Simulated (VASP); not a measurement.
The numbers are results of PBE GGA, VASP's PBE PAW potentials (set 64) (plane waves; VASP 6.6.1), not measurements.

A VASP calculation is set up with these files.

### POSCAR
```
GeSe
1
   11.3685900000     0.0000000000     0.0000000000
    0.0000000000     3.8250620000     0.0000000000
    0.0000000000     0.0000000000     4.7110040000
Ge Se
4 4
Direct
  0.1291000000   0.2500000000   0.1190000000
  0.8709000000   0.7500000000   0.8810000000
  0.3709000000   0.7500000000   0.6190000000
  0.6291000000   0.2500000000   0.3810000000
  0.8492800000   0.2500000000   0.5154700000
  0.1507200000   0.7500000000   0.4845300000
  0.6507200000   0.7500000000   0.0154700000
  0.3492800000   0.2500000000   0.9845300000
```

**KPOINTS**
```
Automatic mesh
0
Gamma
2 3 3
0 0 0
```

**INCAR**
```
ALGO = Normal
EDIFF = 1E-6
ENCUT = 300
GGA = PE
ISIF = 2
ISMEAR = 0
LASPH = T
LCHARG = F
LMAXMIX = 4
LREAL = F
LWAVE = F
NELM = 100
PREC = Accurate
SIGMA = 0.01
SYSTEM = GeSe
```

POTCAR, in this order: Ge_d Se (PBE.64 set). Program: vasp_std.

What VASP printed:

### OUTCAR
```
 ion  position               nearest neighbor table
   1  0.129  0.250  0.119-   8 2.58   6 2.59   6 2.59
   2  0.871  0.750  0.881-   7 2.58   5 2.59   5 2.59
   3  0.371  0.750  0.619-   6 2.58   8 2.59   8 2.59
   4  0.629  0.250  0.381-   5 2.58   7 2.59   7 2.59
   5  0.849  0.250  0.515-   4 2.58   2 2.59   2 2.59
   6  0.151  0.750  0.485-   3 2.58   1 2.59   1 2.59
   7  0.651  0.750  0.015-   2 2.58   4 2.59   4 2.59
   8  0.349  0.250  0.985-   1 2.58   3 2.59   3 2.59
  LATTYP: Found a simple orthorhombic cell.
 ALAT       =     3.8250620000
 B/A-ratio  =     1.2316150692
 C/A-ratio  =     2.9721322164
 Subroutine PRICEL returns:
 Original cell was already a primitive cell.
 Subroutine GETGRP returns: Found  8 space group operations
The static configuration has the point symmetry S_2 .
 The point group associated with its full space group is D_2h.
The dynamic configuration has the point symmetry S_2 .
 Subroutine INISYM returns: Found  8 space group operations
 Subroutine IBZKPT returns following result:
 Found      8 irreducible k-points:

 Following reciprocal coordinates:
            Coordinates               Weight
  0.000000  0.000000  0.000000      1.000000
  0.500000  0.000000  0.000000      1.000000
  0.000000  0.333333  0.000000      2.000000
  0.500000  0.333333  0.000000      2.000000
  0.000000  0.000000  0.333333      2.000000
  0.500000  0.000000  0.333333      2.000000
  0.000000  0.333333  0.333333      4.000000
  0.500000  0.333333  0.333333      4.000000
   k-points           NKPTS =      8   k-points in BZ     NKDIM =      8   number of bands    NBANDS=     48
   number of dos      NEDOS =    301   number of ions     NIONS =      8
   total plane-waves  NPLWV =  43008
   dimension x,y,z NGX =    64 NGY =   24 NGZ =   28
   dimension x,y,z NGXF=   128 NGYF=   48 NGZF=   56
   ions per type =               4   4
   PREC   = accura    normal or accurate (medium, high low for compatibility)
...
```

**OSZICAR**
```
       N       E                     dE             d eps       ncg     rms          rms(c)
DAV:   1     0.728603005410E+03    0.72860E+03   -0.28215E+04   960   0.246E+03
DAV:   2     0.972725662046E+02   -0.63133E+03   -0.60698E+03   776   0.724E+02
DAV:   3    -0.262532361638E+02   -0.12353E+03   -0.11966E+03   920   0.184E+02
DAV:   4    -0.339003115459E+02   -0.76471E+01   -0.75905E+01   912   0.531E+01
DAV:   5    -0.341027098831E+02   -0.20240E+00   -0.20224E+00   888   0.846E+00    0.664E+00
DAV:   6    -0.336805664516E+02    0.42214E+00   -0.91672E-01  1064   0.459E+00    0.417E+00
DAV:   7    -0.336730678671E+02    0.74986E-02   -0.31806E-01   912   0.191E+00    0.130E+00
DAV:   8    -0.336720291731E+02    0.10387E-02   -0.29594E-02  1008   0.120E+00    0.219E-01
DAV:   9    -0.336725470391E+02   -0.51787E-03   -0.46555E-03   880   0.490E-01    0.840E-02
DAV:  10    -0.336726744037E+02   -0.12736E-03   -0.52489E-04   928   0.102E-01    0.356E-02
DAV:  11    -0.336727198887E+02   -0.45485E-04   -0.82200E-05   984   0.687E-02    0.130E-02
DAV:  12    -0.336727183215E+02    0.15672E-05   -0.13162E-05   768   0.191E-02    0.415E-03
DAV:  13    -0.336727193820E+02   -0.10604E-05   -0.32335E-06   704   0.948E-03    0.143E-03
DAV:  14    -0.336727193336E+02    0.48416E-07   -0.42976E-07   504   0.542E-03
   1 F= -.33672719E+02 E0= -.33672719E+02  d E =-.369794E-77
```

File OUTCAR:
```
------------------------ aborting loop because EDIFF is reached ----------------------------------------
  FORCE on cell =-STRESS in cart. coord.  units (eV):
  Direction    XX          YY          ZZ          XY          YZ          ZX
  --------------------------------------------------------------------------------------
  Total       -0.7395465      1.8917945     -1.9779520      0.0000000      0.0000000      0.0000000
  in kB       -5.7838564     14.7953755    -15.4691972      0.0000000      0.0000000      0.0000000
  external PRESSURE =      -2.1525593 kB  Pullay stress =       0.0000000 kB
  volume of cell :      204.86
      direct lattice vectors                 reciprocal lattice vectors
    11.368590000  0.000000000  0.000000000     0.087961656  0.000000000  0.000000000
     0.000000000  3.825062000  0.000000000     0.000000000  0.261433671  0.000000000
     0.000000000  0.000000000  4.711004000     0.000000000  0.000000000  0.212268977
  FREE ENERGIE OF THE ION-ELECTRON SYSTEM (eV)
  ---------------------------------------------------
  free  energy   TOTEN  =       -33.6727193336 eV

  energy  without entropy=      -33.6727193336  energy(sigma->0) =      -33.67271933
```
(Selected blocks of OUTCAR.)

At this cut-off the stress carries a Pulay error, which pulls relaxed volumes low.

The structure comes from a computed database's GeSe entry; how it stands against other phases isn't given here. The cell was not relaxed at this level. The k-mesh is coarse (spacing up to 0.55 per Å, 2π included), so the numbers may not be converged in it. The run is one of a series of settings (KPOINTS 2×3×3 Γ-centred mesh against the base run), some of them coarse on purpose.
